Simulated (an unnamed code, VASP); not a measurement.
# Zn11Ge23O57 (glassy 68GeO2-32ZnO (mol %)): VASP beside the unnamed code, part 2 of 2

Aim: how closely do two programs agree when they are given the same cell, functional and k mesh? Of the first pair: The structure shown is the start of the unnamed-code relaxation below; VASP solves that cell, so the two are compared at the walk's first step.

VASP 6.6.1 and the unnamed code.

So far. Step 3 (VASP: single point, PBE, start cell, pair 1): The run ends at a pressure of 6.34 GPa, with forces up to 2.7 eV/Å.

## (4) Side by side

Known differences besides the potentials themselves: fixed occupations in the unnamed code, narrow Gaussian smearing in VASP; the cutoff is 420 eV in the unnamed code and 520 eV in VASP (PREC = Accurate, projectors in real space). Total energies have different zeros and are not compared.

Forces on 10 of the 91 atoms, those with the largest forces and the largest differences (eV/Å; atoms numbered as in POSCAR):

```csv
atom,"unnamed code x, y, z","VASP x, y, z"
Ge1,"0.897, -0.741, 2.116","0.895, -0.764, 2.122"
Ge6,"-0.297, -2.517, -0.093","-0.278, -2.555, -0.107"
Ge22,"-0.042, -1.121, 2.209","-0.062, -1.108, 2.204"
O51,"0.006, 1.751, -1.758","0.011, 1.726, -1.700"
O55,"1.560, 0.690, -1.219","1.477, 0.639, -1.122"
O69,"0.900, -0.321, -1.193","0.837, -0.226, -1.106"
O74,"-0.840, 0.593, -2.601","-0.759, 0.599, -2.497"
O79,"-1.026, 0.061, 2.233","-0.971, 0.070, 2.142"
O89,"-1.301, 1.519, -1.171","-1.272, 1.488, -1.134"
O91,"1.025, 1.477, -0.116","0.990, 1.333, -0.100"
```

The forces differ by 38 meV/Å r.m.s., which is 4.3 % of the r.m.s. force of 0.876 eV/Å (both taken over all components).

## (5) the unnamed code: relaxation, PBE

This run makes the geometry at which the two programs are then compared.

The structure compared here is the end of the unnamed-code relaxation.

This is the run of step 2 again, met here at its other cell.

## (6) VASP: single point, PBE, relaxed atoms in a fixed cell, pair 2

The same cell, functional and mesh now go to VASP, with its own data sets.

INCAR reads:

```
SYSTEM = Zn11Ge23O57
PREC = Accurate
ENCUT = 520
EDIFF = 1E-06
NELM = 120
ISMEAR = 0
SIGMA = 0.01
LREAL = Auto
ALGO = Normal
GGA = PE
NBANDS = 464
LORBIT = 11
LWAVE = .FALSE.
LCHARG = .FALSE.
ISIF = 2
LASPH = .TRUE.
GGA_COMPAT = .FALSE.
EFERMI = MIDGAP
NCORE = 2
```

POSCAR reads:

```
Zn11Ge23O57
1.0
   11.0464500000      0.0000000000      0.0000000000
    0.0000000000     11.0464500000      0.0000000000
    0.0000000000      0.0000000000     11.0464500000
Ge Zn O
23 11 57
Direct
    0.5896600000      0.9958000000      0.0948200000
    0.5616700000      0.5369100000      0.3014900000
    0.0309500000      0.6753100000      0.7876500000
    0.3396800000      0.9644400000      0.4592400000
    0.5418900000      0.7192700000      0.7560300000
    0.3838100000      0.3874400000      0.1080800000
    0.9323700000      0.2686000000      0.0566900000
    0.8739000000      0.8728600000      0.4050800000
    0.0530200000      0.5867100000      0.3071200000
    0.8086600000      0.0635000000      0.8966400000
    0.4304700000      0.5003300000      0.5776000000
    0.1110400000      0.4876900000      0.0274500000
    0.8187400000      0.3976900000      0.2784700000
    0.5330500000      0.2319700000      0.6552900000
    0.7672200000      0.3884800000      0.7264600000
    0.7229300000      0.7498100000      0.1598200000
    0.9785500000      0.1567900000      0.3456800000
    0.2651300000      0.1777400000      0.2792700000
    0.0190700000      0.2133900000      0.6499600000
    0.7680000000      0.6178100000      0.9049100000
    0.1698200000      0.8105700000      0.2575100000
    0.2866200000      0.9615900000      0.0664900000
    0.1349300000      0.4832300000      0.5799000000
    0.6299000000      0.8277000000      0.4961000000
    0.4928300000      0.1686100000      0.9220200000
    0.8222400000      0.5874300000      0.5030500000
    0.8231300000      0.8476300000      0.6859900000
    0.0708200000      0.9674400000      0.8741900000
    0.5933500000      0.0648800000      0.3899000000
    0.3592400000      0.9665400000      0.7665700000
[... 55 atom lines left out ...]
    0.0234400000      0.7480200000      0.3298000000
    0.6607700000      0.4137900000      0.3126400000
    0.3327600000      0.8293300000      0.1557600000
    0.8272000000      0.3724900000      0.1207000000
    0.8860100000      0.5334800000      0.3386300000
    0.0908800000      0.8189700000      0.7657300000
```

KPOINTS reads:

```
Automatic mesh
0
Gamma
1 1 1
0 0 0
```

PAW data sets: Ge_d, Zn and O (PBE family, release 64).

The run is started by

```sh
mpirun -np 8 vasp_gam
```

Numbers of over 12 decimals in the logs are rounded to 6 here.

The program printed:

```text
[... set-up lines as in an earlier step ...]
 entering main loop
       N       E                     dE             d eps       ncg     rms          rms(c)
DAV:   1     0.247174322232E+05    0.24717E+05   -0.27198E+05  1080   0.434E+03
DAV:   2     0.568361132328E+04   -0.19034E+05   -0.17976E+05   928   0.120E+03
DAV:   3     0.300051889442E+03   -0.53836E+04   -0.50258E+04   984   0.400E+02
DAV:   4    -0.569193968023E+03   -0.86925E+03   -0.85084E+03  1048   0.178E+02
[...]
DAV:  19    -0.534019408601E+03    0.11565E-05   -0.28153E-05  1288   0.243E-02    0.843E-03
DAV:  20    -0.534019408067E+03    0.53436E-06   -0.14851E-05  1272   0.189E-02    0.460E-03
DAV:  21    -0.534019407662E+03    0.40508E-06   -0.62614E-06  1008   0.116E-02
   1 F= -.53401941E+03 E0= -.53401941E+03  d E =0.000000E+00
```

OUTCAR, selected parts (step 6):

```text
  FREE ENERGIE OF THE ION-ELECTRON SYSTEM (eV)
  ---------------------------------------------------
  free  energy   TOTEN  =      -534.0194076618 eV

  energy  without entropy=     -534.0194076618  energy(sigma->0) =     -534.01940766
```

The run ends at a pressure of -1.30 GPa, with forces up to 0.14 eV/Å.

## (7) Comparison

Compared:

```csv
quantity,unnamed code,VASP,difference
gap on the k mesh (eV),1.697,1.666,+0.031
```

Forces on 7 of the 91 atoms, those with the largest forces and the largest differences (eV/Å; atoms numbered as in POSCAR):

```csv
atom,"unnamed code x, y, z","VASP x, y, z"
O38,"-0.001, -0.001, 0.003","0.006, -0.015, -0.115"
O43,"-0.008, 0.004, -0.007","-0.103, 0.024, -0.016"
O55,"0.005, 0.003, -0.004","-0.052, -0.041, 0.072"
O67,"0.002, 0.000, 0.007","0.004, 0.039, 0.077"
O69,"-0.001, -0.004, -0.002","-0.043, 0.090, 0.078"
O80,"-0.004, -0.001, -0.008","-0.041, -0.097, 0.087"
O82,"-0.004, 0.002, 0.003","0.052, -0.087, 0.004"
```

The forces differ by 28 meV/Å r.m.s., where the r.m.s. force is 0.005 eV/Å in the unnamed code and 0.028 eV/Å in VASP: the atoms lie near their places of rest in the unnamed code, so a percentage would say little (all taken over all components). A gap on the mesh is an upper bound, since the band edges may lie between its points.

## (8) Outcome

```json
{
 "r.m.s. force difference (single point, PBE, start cell, pair 1)": "4.3 % of the r.m.s. force",
 "r.m.s. force difference (single point, PBE, relaxed atoms in a fixed cell, pair 2)": "28 meV/Å"
}
```

In words: The r.m.s. force difference is 28 meV/Å (single point, PBE, relaxed atoms in a fixed cell, pair 2), beyond the 12 meV/Å picked in this series as the mark of a large difference. What causes the difference of the single point, PBE, start cell, pair 1 pair stays open here. What causes the difference of the single point, PBE, relaxed atoms in a fixed cell, pair 2 pair stays open here. Such differences can come from data sets, numerical settings and the points named under the comparisons, not from the functional's error against experiment.

[Lines on the potential files, build, host, timing and source positions are cut from VASP's logs without a mark.]

[Logs are printed without paths, hosts, clocks, repeated set-up lines and the standing remarks that a program may print on its own settings, such as how far it seeks lower states.]

[Hosts, paths, dates, database ids (printed as entryN), source tags and the programs' standing remarks are cut or masked in the printed files.]

[VASP runs that did not converge can be left out without a line of their own.]
